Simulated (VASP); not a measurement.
VASP ran on this input.

**INCAR**
```
# general
SYSTEM = BN
PREC   = Normal
ENCUT  = 500
LREAL  = .False.
LASPH  = .True.

# electronic loop
EDIFF  = 1E-8
NELM   = 100
ALGO   = Normal

# smearing
ISMEAR = 0
SIGMA  = 0.01

# functional
GGA    = PE

# output
LWAVE  = .True.
LCHARG = .False.
```

**KPOINTS**
```
Automatic
0
G
 6 6 6
```

File POSCAR:
```
BN
1
    1.2511200000     0.7223340000     3.3729330000
   -1.2511200000     0.7223340000     3.3729330000
    0.0000000000    -1.4446690000     3.3729330000
B N
1 1
Direct
  0.9996700000   0.9996700000   0.9996700000
  0.3327630000   0.3327630000   0.3327630000
```

POTCAR, in this order: B_GW N_GW_new (PBE.64 set). Program: vasp_std.

Problem. Write an equivalent input for the unnamed code.

Solution. One equivalent input (not run):
Unnamed-code input:
```yaml
crystal:
  lattice:
    - [1.2511200, 0.7223340, 3.3729330]
    - [-1.2511200, 0.7223340, 3.3729330]
    - [0.0000000, -1.4446690, 3.3729330]
  atoms:
    - { symbol: B, position: [0.9996700, 0.9996700, 0.9996700] }
    - { symbol: N, position: [0.3327630, 0.3327630, 0.3327630] }
kpoints:
  mp_grid: { grid: [6, 6, 6] }
hamiltonian:
  xc: pbe
  pseudopotentials: { kind: paw }
scf:
  occupations: { method: gaussian, width: 0.01 }
  max_iter: 100
output: { forces: true, stress: true, eigenvalues: true }
```
What does not carry over: each code has its own PAW files, so the cut-off isn't converted (ENCUT is set for VASP's; basis.ecutwfc is left out, and the unnamed code then takes the one that its files recommend); the unnamed code stops its SCF on the density residual and VASP on the energy change (EDIFF).

The structure comes from a computed database's BN entry (R3m); how it stands against other phases isn't given here. The cell was not relaxed at this level. The k-mesh is coarse (spacing up to 0.49 per Å, 2π included), so the numbers may not be converged in it.
